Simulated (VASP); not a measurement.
# Ti13Be3 in VASP: further runs

Ti13Be3 is run at these levels: PBE; tasks: molecular dynamics, single point.

All numbers are computed with VASP 6.6.1; they aren't measurements. Logs are shortened: lines on timing, memory, paths and dates and some standing lists are left out, and cuts for length are marked.

## 1. The cell of the first run

The cell holds a disordered packing, 16 atoms: a = 6.146 Å, b = 6.286 Å, c = 6.344 Å, α = 92.45°, β = 90.48°, γ = 87.86°.

## 2. Molecular dynamics, PBE

The input, INCAR:

```
SYSTEM = Ti13Be3
PREC = Accurate ; ENCUT = 520
EDIFF = 1E-5 ; ISMEAR = -1
SIGMA = 0.05 ; LREAL = Auto
LASPH = .True. ; NELM = 60
ALGO = Normal ; ISIF = 2
LWAVE = .False. ; LCHARG = .False.
GGA = PE ; ISYM = 0
IBRION = 0 ; NSW = 40
POTIM = 1.5 ; TEBEG = 300.0
TEEND = 300.0 ; NELMIN = 4
RANDOM_SEED = 51703 0 0 ; MDALGO = 3
LANGEVIN_GAMMA = 30 30
```

The input, KPOINTS:

```
Automatic mesh
0
Gamma
  1 1 1
  0.25 0.25 0.25
```

The input, POSCAR:

```
Ti13Be3
1.0
    6.1453290000      0.1157260000     -0.0247540000
    0.1157260000      6.2830310000     -0.1349560000
   -0.0247540000     -0.1349560000      6.3427070000
Ti Be
13 3
Direct
    0.3015750181      0.1264239442      0.1217490296
    0.5959605352      0.0119920503      0.7807518732
    0.3736000427      0.2557470816      0.5286620072
    0.5658876104      0.9162841661      0.2790012701
    0.9135365049      0.7471862819      0.9802795584
    0.3142252283      0.7082922160      0.6158724899
    0.5775024704      0.4938413492      0.2685447736
    0.8538607787      0.1786389273      0.0671271547
    0.0547849161      0.5037452309      0.2900373113
    0.6063584340      0.4593580640      0.8703100562
    0.1765282317      0.4102695375      0.8508064500
    0.8701331456      0.2041560045      0.5415488572
    0.8465820548      0.6826317723      0.6080346347
    0.3407540971      0.7056992174      0.0551493937
    0.1270089589      0.9996530022      0.7974236031
    0.1286083114      0.8903984614      0.3615112893
```

Potentials or basis: VASP PAW PBE potentials, release 64 (Ti_sv, Be).

Started as:

```
> cat potpaw_PBE.64/Ti_sv/POTCAR potpaw_PBE.64/Be/POTCAR > POTCAR
> mpirun -np 1 vasp_std > vasp.out
```

OUTCAR:

```text
SYSTEM = Ti13Be3
   PREC = Accurate
   ENCUT = 520
   EDIFF = 1E-5
   ISMEAR = -1
   LREAL = Auto
   LASPH = .True.
   NELM = 60
   ISIF = 2
   GGA = PE
   ISYM = 0
   IBRION = 0
   NSW = 40
   POTIM = 1.5
   TEBEG = 300.0
   NELMIN = 4

 ion  position               nearest neighbor table
   1  0.302  0.126  0.122-   4 2.30  15 2.43  16 2.45  11 2.62   3 2.71   8 2.78   2 2.88
   2  0.596  0.012  0.781-   3 2.61   8 2.61  12 2.64  13 2.73   6 2.79   5 2.84  10 2.85   1 2.88

   3  0.374  0.256  0.529-  11 2.52   2 2.61   7 2.63   1 2.71   4 2.83  10 2.87   6 2.88   9 2.91

   4  0.566  0.916  0.279-   1 2.30  14 2.37   7 2.65   3 2.83   8 2.85
   5  0.914  0.747  0.980-  13 2.41  15 2.43   9 2.66  11 2.72  10 2.73   8 2.76   2 2.84
   6  0.314  0.708  0.616-  16 2.29  15 2.39  11 2.61   2 2.79  10 2.87   3 2.88  13 2.88   9 2.89

   7  0.578  0.494  0.269-  14 2.39  10 2.53   3 2.63   4 2.65   8 2.83
   8  0.854  0.179  0.067-  15 2.60   2 2.61  10 2.64   5 2.76   9 2.76   1 2.78   7 2.83   4 2.85
                            11 2.89
   9  0.055  0.504  0.290-  16 2.51  13 2.59   5 2.66   8 2.76  12 2.80   6 2.89   3 2.91
  10  0.606  0.459  0.870-  14 2.47   7 2.53   8 2.64  11 2.67  13 2.70   5 2.73   2 2.85   3 2.87
                             6 2.87
  11  0.177  0.410  0.851-  14 2.46   3 2.52   6 2.61  15 2.62   1 2.62  10 2.67   5 2.72   8 2.89

  12  0.870  0.204  0.542-  15 2.60   2 2.64   9 2.80
  13  0.847  0.683  0.608-   5 2.41   9 2.59  10 2.70   2 2.73   6 2.88
  14  0.341  0.706  0.055-   4 2.37   7 2.39  11 2.46  10 2.47
  15  0.127  1.000  0.797-   6 2.39   1 2.43   5 2.43   8 2.60  12 2.60  11 2.62
  16  0.129  0.890  0.362-   6 2.29   1 2.45   9 2.51

IMPORTANT INFORMATION: All symmetrisations will be switched off!
NOSYMM: (Re-)initialisation of all symmetry stuff for point group C_1.

----------------------------------------------------------------------------------------

                                     Primitive cell

  volume of cell :     244.7002

  direct lattice vectors                    reciprocal lattice vectors
     6.145329000  0.115726000 -0.024754000     0.162783752 -0.002986003  0.000571770
     0.115726000  6.283031000 -0.134956000    -0.002986003  0.159286398  0.003377539
    -0.024754000 -0.134956000  6.342707000     0.000571770  0.003377539  0.157735486

  length of vectors
     6.146468399  6.285545655  6.344190884     0.162812140  0.159350182  0.157772679

  position of ions in fractional coordinates (direct lattice)
     0.301575018  0.126423944  0.121749030
     0.595960535  0.011992050  0.780751873
     0.373600043  0.255747082  0.528662007
     0.565887610  0.916284166  0.279001270
     0.913536505  0.747186282  0.980279558
     0.314225228  0.708292216  0.615872490
[... 8 lines left out ...]
     0.127008959  0.999653002  0.797423603
     0.128608311  0.890398461  0.361511289

  ion indices of the primitive-cell ions
   primitive index   ion index
                 1           1
                 2           2
                 3           3
                 4           4
                 5           5
                 6           6
[... 8 lines left out ...]
                15          15
                16          16

----------------------------------------------------------------------------------------

 KPOINTS: Automatic mesh

Automatic generation of k-mesh.
 Grid dimensions read from file:
 generate k-points for:    1    1    1

 Generating k-lattice:

  Cartesian coordinates                     Fractional coordinates (reciprocal lattice)
     0.162783752 -0.002986003  0.000571770     1.000000000 -0.000000000 -0.000000000
    -0.002986003  0.159286398  0.003377539    -0.000000000  1.000000000  0.000000000
     0.000571770  0.003377539  0.157735486     0.000000000  0.000000000  1.000000000

  Length of vectors
     0.162812140  0.159350182  0.157772679

  Shift w.r.t. Gamma in fractional coordinates (k-lattice)
     0.250000000  0.250000000  0.250000000

 Subroutine IBZKPT returns following result:
 ===========================================

 Found      1 irreducible k-points:

 Following reciprocal coordinates:
            Coordinates               Weight
  0.250000  0.250000  0.250000      2.000000
   k-points           NKPTS =      1   k-points in BZ     NKDIM =      1   number of bands    NBANDS=     97
   number of dos      NEDOS =    301   number of ions     NIONS =     16
   total plane-waves  NPLWV = 110592
   dimension x,y,z NGX =    48 NGY =   48 NGZ =   48
   dimension x,y,z NGXF=    96 NGYF=   96 NGZF=   96
   ions per type =              13   3
   NGX,Y,Z   is equivalent  to a cutoff of  12.98, 12.70, 12.58 a.u.
   NGXF,Y,Z  is equivalent  to a cutoff of  25.97, 25.39, 25.16 a.u.
 SYSTEM =  Ti13Be3
   PREC   = accura    normal or accurate (medium, high low for compatibility)
   ISTART =      0    job   : 0-new  1-cont  2-samecut
   ICHARG =      2    charge: 1-file 2-atom 10-const
   ISPIN  =      1    spin polarized calculation?
   LNONCOLLINEAR =      F non collinear calculations
   LSORBIT =      F    spin-orbit coupling
   LASPH  =      T    aspherical Exc in radial PAW
   ENCUT  =  520.0 eV  38.22 Ry    6.18 a.u.  11.43 11.69 11.80*2*pi/ulx,y,z
   NELM   =     60;   NELMIN=  4; NELMDL= -5     # of ELM steps
   EDIFF  = 0.1E-04   stopping-criterion for ELM
   LREAL  =      T    real-space projection
   EDIFFG = 0.1E-03   stopping-criterion for IOM
   NSW    =     40    number of steps for IOM
   IBRION =      0    ionic relax: 0-MD 1-quasi-New 2-CG
   NFREE  =      0    steps in history (QN), initial steepest desc. (CG)
   ISIF   =      2    stress and relaxation
   ISYM   =      0    0-nonsym 1-usesym 2-fastsym
   POTIM  = 1.5000    time-step for ionic-motion
   TEBEG  =  300.0;   TEEND  = 300.0 temperature during run
   PSTRESS=    0.0 pullay stress
   NELECT =     162.0000    total number of electrons
   NUPDOWN=      -1.0000    fix difference up-down
   EMIN   =  10.00;   EMAX   =-10.00  energy-range for DOS
   EFERMI =   0.00;   METHOD = LEGACY
   ISMEAR =    -1;   SIGMA  =   0.05  broadening in eV -4-tet -1-fermi 0-gaus
   EFERMI_NEDOS =   21; number of points for ismear=-14 and -15
   IALGO  =     38    algorithm
   IMIX   =      4    mixing-type and parameters
     AMIX     =   0.40;   BMIX     =  1.00
     AMIX_MAG =   1.60;   BMIX_MAG =  1.00
  volume/ion in A,a.u.               =      15.29       103.21
  Fermi-wavevector in a.u.,A,eV,Ry     =   1.426817  2.696294 27.698850  2.035808
  Thomas-Fermi vector in A             =   2.547054
   LORBIT       =      0    0 simple, 1 ext, 2 COOP (PROOUT), +10 PAW based schemes
   GGA     = PE    functional components
   LHFCALC =     F    Hartree Fock is set to
   AEXX    =    0.0000 exact exchange contribution
   IVDW    =     0    specifies the selected vdW correction
   LEPSILON=     F    determine dielectric tensor
   LRPA    =     F    only Hartree local field effects (RPA)
 molecular dynamics for ions
 non-spin polarized calculation
  energy-cutoff  :      520.00
  volume of cell :      244.70
 maximum number of plane-waves:      6572
 NGX is ok and might be reduce to    48
   NGX = 23   NGY = 23   NGZ = 23

--------------------------------------- Ionic step        1  -------------------------------------------

 number of electron     162.0000006 magnetization

 Free energy of the ion-electron system (eV)
  ---------------------------------------------------
  ext. energy  EPLUGINS =         0.00000000
  ---------------------------------------------------
  free energy    TOTEN  =      -110.30197079 eV

  energy without entropy =     -110.16922281  energy(sigma->0) =     -110.23559680

------------------------ aborting loop because EDIFF is reached ----------------------------------------

  FORCE on cell =-STRESS in cart. coord.  units (eV):
  Direction    XX          YY          ZZ          XY          YZ          ZX
  --------------------------------------------------------------------------------------
  -------------------------------------------------------------------------------------
  Total        2.4188628      9.3858538      9.9826358     -0.4389838     -2.6078462      1.0549000
  in kB       15.8375337     61.4539922     65.3614290     -2.8742515    -17.0749047      6.9069708
  external PRESSURE =      47.5509850 kB  Pullay stress =       0.0000000 kB
[... 157 lines left out ...]
  ENERGY OF THE ELECTRON-ION-THERMOSTAT SYSTEM (eV)
  ---------------------------------------------------
% ion-electron   TOTEN  =      -110.388148  see above
  kinetic energy EKIN   =         0.637998
  kin. lattice  EKIN_LAT=         0.000000  (temperature  308.48 K)
  nose potential ES     =         0.000000
  nose kinetic   EPS    =         0.000000
  ---------------------------------------------------
  total energy   ETOTAL =      -109.750150 eV

[... ionic steps 4 to 37 ...]

--------------------------------------- Ionic step       38  -------------------------------------------

 number of electron     161.9999990 magnetization

------------------------ aborting loop because EDIFF is reached ----------------------------------------
[... 115 lines left out ...]
--------------------------------------- Ionic step       40  -------------------------------------------

 number of electron     161.9999993 magnetization

 Free energy of the ion-electron system (eV)
  ---------------------------------------------------
  ext. energy  EPLUGINS =         0.00000000
  ---------------------------------------------------
  free energy    TOTEN  =      -111.97150299 eV

  energy without entropy =     -111.85788305  energy(sigma->0) =     -111.91469302

 E-fermi :   8.1569     XC(G=0): -11.4839

 val. band max:        8.0727731528   @ k =   0.2500   0.2500   0.2500
 cond. band min:       8.2637449405   @ k =   0.2500   0.2500   0.2500
 fundamental gap:      0.1909717877
 Fermi energy:         8.1569199634

 k-point     1 :       0.2500    0.2500    0.2500
  band No.  band energies     occupation
      1     -48.5828      2.00000
      2     -48.5199      2.00000
      3     -48.4533      2.00000
      4     -48.4288      2.00000
      5     -48.4012      2.00000
      6     -48.3412      2.00000
[... 85 lines left out ...]
     92       9.2091      0.00000
     93       9.2919      0.00000
 [bands above 93 left out]

------------------------ aborting loop because EDIFF is reached ----------------------------------------

  FORCE on cell =-STRESS in cart. coord.  units (eV):
  Direction    XX          YY          ZZ          XY          YZ          ZX
  --------------------------------------------------------------------------------------
  -------------------------------------------------------------------------------------
  Total        2.5246832      6.9507447      5.5508486      0.1607921     -2.4423744     -0.3298890
  in kB       16.5303938     45.5100856     36.3442489      1.0527883    -15.9914764     -2.1599521
  external PRESSURE =      32.7949094 kB  Pullay stress =       0.0000000 kB
[... 37 lines left out ...]
  ENERGY OF THE ELECTRON-ION-THERMOSTAT SYSTEM (eV)
  ---------------------------------------------------
% ion-electron   TOTEN  =      -111.971503  see above
  kinetic energy EKIN   =         0.851722
  kin. lattice  EKIN_LAT=         0.000000  (temperature  411.82 K)
  nose potential ES     =         0.000000
  nose kinetic   EPS    =         0.000000
  ---------------------------------------------------
  total energy   ETOTAL =      -111.119781 eV
```

It took 19 min on 1 thread of Intel Xeon Platinum 8488C (Sapphire Rapids), shared host; peak memory 0.37 GiB.

The path:
| step | potential energy change (eV) | largest force (eV/Å) | pressure (GPa) | volume (Å³) | temperature (K) |
| --- | --- | --- | --- | --- | --- |
| 1 | 0.0000 | 2.3133 | 4.76 | 244.70 | 278 |
| 2 | -0.0300 | 2.2899 | 4.78 | 244.70 | 281 |
| 3 | -0.0862 | 2.2345 | 4.72 | 244.70 | 308 |
| 4 | -0.1601 | 2.1557 | 4.64 | 244.70 | 324 |
| 5 | -0.2445 | 2.0745 | 4.52 | 244.70 | 331 |
| 6 | -0.3274 | 1.9893 | 4.43 | 244.70 | 330 |
| 7 | -0.4204 | 1.8965 | 4.31 | 244.70 | 347 |
| 8 | -0.5202 | 1.8138 | 4.19 | 244.70 | 394 |
| 9 | -0.6261 | 1.6957 | 4.05 | 244.70 | 439 |
| 10 | -0.7292 | 1.5505 | 3.92 | 244.70 | 503 |
| 11 | -0.8229 | 1.4355 | 3.84 | 244.70 | 599 |
| 12 | -0.9130 | 1.3678 | 3.75 | 244.70 | 674 |
| 13 | -0.9905 | 1.3362 | 3.71 | 244.70 | 704 |
| 14 | -1.0499 | 1.3126 | 3.66 | 244.70 | 710 |
| 15 | -1.0889 | 1.2940 | 3.64 | 244.70 | 708 |
| 16 | -1.1180 | 1.3039 | 3.64 | 244.70 | 683 |
| 17 | -1.1399 | 1.3164 | 3.65 | 244.70 | 659 |
| 18 | -1.1484 | 1.4143 | 3.69 | 244.70 | 618 |
| 19 | -1.1531 | 1.5007 | 3.70 | 244.70 | 568 |
| 20 | -1.1545 | 1.5714 | 3.74 | 244.70 | 528 |
| 21 | -1.1663 | 1.5834 | 3.76 | 244.70 | 491 |
| 22 | -1.1849 | 1.5454 | 3.78 | 244.70 | 466 |
| 23 | -1.2031 | 1.5469 | 3.80 | 244.70 | 464 |
| 24 | -1.2301 | 1.5511 | 3.80 | 244.70 | 443 |
| 25 | -1.2556 | 1.5565 | 3.80 | 244.70 | 415 |
| 26 | -1.2794 | 1.5645 | 3.81 | 244.70 | 401 |
| 27 | -1.3057 | 1.5441 | 3.78 | 244.70 | 397 |
| 28 | -1.3305 | 1.5205 | 3.77 | 244.70 | 402 |
| 29 | -1.3577 | 1.5598 | 3.74 | 244.70 | 430 |
| 30 | -1.3928 | 1.6013 | 3.73 | 244.70 | 463 |
| 31 | -1.4215 | 1.6352 | 3.67 | 244.70 | 447 |
| 32 | -1.4502 | 1.6730 | 3.63 | 244.70 | 408 |
| 33 | -1.4716 | 1.7006 | 3.59 | 244.70 | 372 |
| 34 | -1.4945 | 1.6974 | 3.56 | 244.70 | 359 |
| 35 | -1.5178 | 1.6774 | 3.53 | 244.70 | 375 |
| 36 | -1.5411 | 1.6483 | 3.49 | 244.70 | 394 |
| 37 | -1.5715 | 1.6132 | 3.44 | 244.70 | 384 |
| 38 | -1.6068 | 1.5497 | 3.36 | 244.70 | 372 |
| 39 | -1.6383 | 1.4713 | 3.33 | 244.70 | 387 |
| 40 | -1.6695 | 1.3891 | 3.28 | 244.70 | 412 |

Caveat: the k points lie up to 1.02 Å⁻¹ apart.

(Continued in part 2 of 2.)
